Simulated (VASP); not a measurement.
VASP runs on NbSi2 (space group P6_222) share one base input (PBE GGA, plane waves, VASP's PBE PAW potentials (set 64)) and change the settings named in each case.

POSCAR:
```
NbSi2
1
    4.8432180000     0.0000000000     0.0000000000
   -2.4216090000     4.1943500000     0.0000000000
    0.0000000000     0.0000000000     6.6370750000
Nb Si
3 6
Direct
  0.0000000000   0.5000000000   0.1666670000
  0.5000000000   0.0000000000   0.5000000000
  0.5000000000   0.5000000000   0.8333330000
  0.8418450000   0.6836900000   0.5000000000
  0.1581550000   0.8418450000   0.8333330000
  0.3163100000   0.1581550000   0.1666670000
  0.1581550000   0.3163100000   0.5000000000
  0.8418450000   0.1581550000   0.8333330000
  0.6836900000   0.8418450000   0.1666670000
```

**INCAR**
```
! general
SYSTEM =NbSi2
PREC   =Accurate
ENCUT  =300
LREAL  =.FALSE.
LASPH  =.TRUE.

! electronic loop
EDIFF  =1E-6
NELM   =100
ALGO   =Normal
LMAXMIX=4

! smearing
ISMEAR =0
SIGMA  =0.1

! functional
GGA    =PE

! ions
ISIF   =2

! output
LWAVE  =.FALSE.
LCHARG =.FALSE.
```

### KPOINTS
```
Automatic
0
gamma
8 8 5
```

POTCAR, in this order: Nb_sv Si (PBE.64 set). Program: vasp_std.

```tsv
change	E(σ→0) (eV/atom)	pressure (GPa)	largest force (eV/Å)
base run	-7.5736	-3.43	0.092
IVDW = 10	-7.9199	-6.33	0.049
IVDW = 11	-7.9019	-7.80	0.092
IVDW = 12	-8.1281	-9.54	0.094
GGA removed, IVDW = 12, LMIXTAU = .TRUE., METAGGA = R2SCAN (refused)	-	-	-
IVDW = 13	-7.9976	-7.80	[?]
```

**Question.** Some entries are withheld; supply them.

**Answer.** 
- IVDW = 13, largest force (eV/Å): 0.103

Energies of different potentials or functionals have different zeros.  At 300 eV the pressure can carry a Pulay error.

Left out are runs that ran out of time, are held back, or changed the cell or the kind of run, fixed moments of cells without a moment, rows past the twelfth, gaps on odd meshes, pressures of charged cells and columns that move by less than the noise.

The structure comes from a computed database's NbSi2 entry. The cell was not relaxed at this level, forces remain on its atoms, its lattice was scaled by up to 2.5 %. The electron count is odd and the run is not spin-polarised, which forces a metal.
